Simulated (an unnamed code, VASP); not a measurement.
# InSe: VASP beside the unnamed code, part 2 of 2

Wanted: the spread between two codes on one cell, functional and k mesh. Of the first pair: The structure shown is the start of the unnamed-code relaxation below; VASP solves that cell, so the two are compared at the walk's first step.

VASP 6.6.1 and the unnamed code.

So far: The starting structure; the unnamed code: relaxation, PBE; VASP: single point, PBE, start cell, pair 1.

### Step 3. VASP: single point, PBE, start cell, pair 1 (continued)

Level of this step: PBE; plane waves and PAW (In_d, Se) (VASP).

Numbers of over 12 decimals in the logs are rounded to 6 here.

From OUTCAR (step 3):

```text
ion  position               nearest neighbor table
   1  0.333  0.667  0.538-   3 2.56   3 2.56   3 2.56   2 2.84
   2  0.333  0.667  0.462-   4 2.56   4 2.56   4 2.56   1 2.84
   3  0.667  0.333  0.567-   1 2.56   1 2.56   1 2.56
   4  0.667  0.333  0.433-   2 2.56   2 2.56   2 2.56

  LATTYP: Found a hexagonal cell.
 ALAT       =     4.0301060000
 C/A-ratio  =     9.2305264427

 Subroutine GETGRP returns: Found 12 space group operations
 (whereof 12 operations were pure point group operations)

The static configuration has the point symmetry D_3h.

 Found      7 irreducible k-points:

   k-points           NKPTS =      7   k-points in BZ     NKDIM =      7   number of bands    NBANDS=     25

   dimension x,y,z NGX =    28 NGY =   28 NGZ =  250
   dimension x,y,z NGXF=    56 NGYF=   56 NGZF=  500

   ENCUT  =  400.0 eV  29.40 Ry    5.42 a.u.   6.57  6.57 60.66*2*pi/ulx,y,z

   NELECT =      38.0000    total number of electrons

 k-points in reciprocal lattice and weights: Automatic mesh
   0.00000000  0.00000000  0.00000000       0.028
   0.16666667  0.00000000  0.00000000       0.167
   0.33333333  0.00000000  0.00000000       0.167
   0.50000000  0.00000000  0.00000000       0.083
   0.16666667  0.16666667  0.00000000       0.167
   0.33333333  0.16666667  0.00000000       0.333
   0.33333333  0.33333333  0.00000000       0.056

 dipolmoment           0.000000      0.000000     -0.000000 electrons x Angstroem

 average (electrostatic) potential at core
       1-104.3156       2-104.3156       3 -61.3208       4 -61.3208

 E-fermi :  -2.9035

 k-point     1 :       0.0000    0.0000    0.0000
  band No.  band energies     occupation
    ...
     15      -4.6970      2.00000
     16      -4.6970      2.00000
     17      -4.6061      2.00000
     18      -4.6061      2.00000
     19      -3.5703      2.00000
     20      -2.4208      0.00000
     21      -1.1746      0.00000
     22       1.1267      0.00000
     23       1.1267      0.00000
     24       1.6167      0.00000
    ...

 k-point     2 :       0.1667    0.0000    0.0000
  band No.  band energies     occupation
    ...
     15      -5.9269      2.00000
     16      -5.5502      2.00000
     17      -5.0409      2.00000
     18      -4.9139      2.00000
     19      -3.3863      2.00000
     20      -1.2758      0.00000
     21      -0.5006      0.00000
     22       0.6222      0.00000
     23       1.4273      0.00000
     24       1.5541      0.00000
    ...

 k-point     3 :       0.3333    0.0000    0.0000
  band No.  band energies     occupation
    ...
     15      -6.5996      2.00000
     16      -5.6085      2.00000
     17      -5.5255      2.00000
     18      -5.4314      2.00000
     19      -3.8017      2.00000
     20      -1.2426      0.00000
     21      -1.0633      0.00000
     22       0.9577      0.00000
     23       1.2348      0.00000
     24       1.9652      0.00000
    ...

  Total        5.0150350      5.0150345      3.2050322      0.0000000      0.0000000      0.0000000
  in kB       15.3559986     15.3559971      9.8137838      0.0000000      0.0000000      0.0000000
  external PRESSURE =      13.5085932 kB  Pullay stress =       0.0000000 kB

  energy-cutoff  :      400.00
  volume of cell :      523.25
      direct lattice vectors                 reciprocal lattice vectors
     4.030106000  0.000000000  0.000000000     0.248132431  0.143259333  0.000000000
    -2.015053000  3.490174000  0.000000000     0.000000000  0.286518666  0.000000000
     0.000000000  0.000000000 37.200000000     0.000000000  0.000000000  0.026881720

 POSITION                                       TOTAL-FORCE (eV/Angst)
 -----------------------------------------------------------------------------------
     -0.00000      2.32678     20.02000        -0.000000     -0.000000     -1.508954
     -0.00000      2.32678     17.18000         0.000000      0.000000      1.508954
      2.01505      1.16339     21.09129        -0.000000     -0.000000      1.511758
      2.01505      1.16339     16.10871         0.000000      0.000000     -1.511758
 -----------------------------------------------------------------------------------
    total drift:                                0.000001     -0.000067     -0.000000

  FREE ENERGIE OF THE ION-ELECTRON SYSTEM (eV)
  ---------------------------------------------------
  free  energy   TOTEN  =       -13.8414089791 eV

  energy  without entropy=      -13.8414089791  energy(sigma->0) =      -13.84140898

 vacuum level on the upper side and lower side of the slab         2.066         2.066

 total charge
# of ion       s       p       d       tot
------------------------------------------
    1        0.860   0.721   9.897  11.477
    2        0.860   0.721   9.897  11.477
    3        1.461   2.405   0.026   3.892
    4        1.461   2.405   0.026   3.892
--------------------------------------------------
tot          4.642   6.251  19.846  30.739

[... 3 further parts left out ...]
```

### Step 4. Differences

Known differences besides the potentials themselves: the unnamed code cuts the interaction across the vacuum, VASP repeats the sheet with a dipole correction (LDIPOL); the data sets hold 58 valence electrons in the unnamed code (on its PAW soft_1 files) and 38 in VASP; the cutoff is 420 eV in the unnamed code and 400 eV in VASP. Total energies have different zeros and are not compared.

Forces (eV/Å; atoms numbered as in POSCAR):

```
atom       unnamed x, y, z          VASP x, y, z
 In1  0.000, 0.000, -1.490  0.000, 0.000, -1.509
 In2   0.000, 0.000, 1.490   0.000, 0.000, 1.509
 Se3   0.000, 0.000, 1.491   0.000, 0.000, 1.512
 Se4  0.000, 0.000, -1.491  0.000, 0.000, -1.512
```

The forces differ by 11 meV/Å r.m.s., which is 1.3 % of the r.m.s. force of 0.872 eV/Å (both taken over all components). Where the cell holds vacuum, a pressure given here is an average over it and none of the material.

### Step 5. The unnamed code: relaxation, PBE

This run makes the geometry at which the two programs are then compared.

The structure compared here is the end of the unnamed-code relaxation.

This is the run of step 2 again, met here at its other cell.

### Step 6. VASP: single point, PBE, relaxed cell, pair 2

The same cell, functional, mesh and smearing now go to VASP, with its own data sets.

Input file INCAR:

```
SYSTEM = InSe
PREC = Accurate
ENCUT = 400
EDIFF = 1E-06
NELM = 120
ISMEAR = -1
SIGMA = 0.02
LREAL = .FALSE.
ALGO = Normal
GGA = PE
NBANDS = 25
LORBIT = 11
LWAVE = .FALSE.
LCHARG = .FALSE.
ISIF = 2
LDIPOL = .TRUE.
IDIPOL = 3
DIPOL = 0.5 0.5 0.5
LVHAR = .TRUE.
LASPH = .TRUE.
GGA_COMPAT = .FALSE.
EFERMI = MIDGAP
NELMDL = -8
```

Input file POSCAR:

```
InSe
1.0
    4.0850824946      0.0000000000      0.0000000000
   -2.0425412473      3.5377852169      0.0000000000
    0.0000000000      0.0000000000     37.2000000000
In Se
2 2
Direct
    0.3333333333      0.6666666667      0.5379680210
    0.3333333333      0.6666666667      0.4620319790
    0.6666666667      0.3333333333      0.5722175800
    0.6666666667      0.3333333333      0.4277824200
```

Input file KPOINTS:

```
Automatic mesh
0
Gamma
6 6 1
0 0 0
```

PAW data sets: In_d and Se (PBE family, release 64).

Launch:

```console
$ mpirun -np 1 vasp_std
```

Log:

```text
[... set-up lines as in an earlier step ...]
 entering main loop
       N       E                     dE             d eps       ncg     rms          rms(c)
DAV:   1     0.254525778660E+03    0.25453E+03   -0.13085E+04   454   0.922E+02
DAV:   2     0.147801701619E+02   -0.23975E+03   -0.23616E+03   421   0.264E+02
DAV:   3    -0.137910985033E+02   -0.28571E+02   -0.28393E+02   451   0.108E+02
DAV:   4    -0.146606027120E+02   -0.86950E+00   -0.86833E+00   443   0.244E+01
[...]
DAV:  23    -0.142123113267E+02   -0.18462E-05   -0.58312E-08   296   0.962E-04    0.169E-04
DAV:  24    -0.142123125442E+02   -0.12174E-05   -0.29121E-08   262   0.832E-04    0.104E-04
DAV:  25    -0.142123128352E+02   -0.29106E-06   -0.47618E-09   242   0.514E-04
   1 F= -.14212313E+02 E0= -.14212313E+02  d E =-.244729E-15
```

Hardware: 1 MPI rank of Intel Xeon Platinum 8488C (Sapphire Rapids), shared host.

OUTCAR, selected parts (step 6):

```text
  Total        0.0037767      0.0037767     -0.0034492      0.0000000     -0.0000000      0.0000000
  in kB        0.0112550      0.0112550     -0.0102792      0.0000000     -0.0000000      0.0000000
  external PRESSURE =       0.0040769 kB  Pullay stress =       0.0000000 kB

 POSITION                                       TOTAL-FORCE (eV/Angst)
 -----------------------------------------------------------------------------------
     -0.00000      2.35852     20.01241        -0.000000     -0.000000     -0.013967
     -0.00000      2.35852     17.18759        -0.000000     -0.000000      0.013967
      2.04254      1.17926     21.28649         0.000000      0.000000      0.014929
      2.04254      1.17926     15.91351         0.000000      0.000000     -0.014929
 -----------------------------------------------------------------------------------
    total drift:                               -0.000001      0.000001     -0.000000

  FREE ENERGIE OF THE ION-ELECTRON SYSTEM (eV)
  ---------------------------------------------------
  free  energy   TOTEN  =       -14.2123128352 eV

  energy  without entropy=      -14.2123128352  energy(sigma->0) =      -14.21231284

[... 1 part as in an earlier step ...]

[... 2 further parts left out ...]
[key lines of the parts left out:]
E-fermi :  -3.2060
```

### Step 7. Side by side

What differs besides the data sets and the points named for the pairs above, as far as they apply: the data sets hold 58 valence electrons in the unnamed code (on its PAW soft_1 files) and 38 in VASP. Total energies have different zeros and are not compared.

The two programs side by side:

```
              quantity  unnamed  VASP  difference
gap on the k mesh (eV)   1.400  1.388      +0.012
```

The largest component of a force difference here is 15 meV/Å. A gap on the mesh is an upper bound, since the band edges may lie between its points. Where the cell holds vacuum, a pressure given here is an average over it and none of the material.

### Step 8. What came out

| Property | Result |
| --- | --- |
| r.m.s. force difference (single point, PBE, start cell, pair 1) | 1.3 % of the r.m.s. force |
| difference in gap on the k mesh (single point, PBE, relaxed cell, pair 2) | 0.012 eV |
| r.m.s. force difference (single point, PBE, relaxed cell, pair 2) | 8.3 meV/Å |

**Reading.** The r.m.s. force difference is 8.3 meV/Å (single point, PBE, relaxed cell, pair 2), within the 12 meV/Å picked in this series as the mark of a large difference. The data sets hold unlike numbers of valence electrons (58 in the unnamed code and 38 in VASP), so part of the differences may come from the potentials. How closely two codes agree says nothing of how well the functional describes the real material.

[Lines on the potential files, build, host, timing and source positions are cut from VASP's logs without a mark.]

[Logs are printed without paths, hosts, clocks, repeated set-up lines and the standing remarks that a program may print on its own settings, such as how far it seeks lower states.]

[Hosts, paths, dates, database ids (printed as entryN), source tags and the programs' standing remarks are cut or masked in the printed files.]

[VASP runs that did not converge can be left out without a line of their own.]
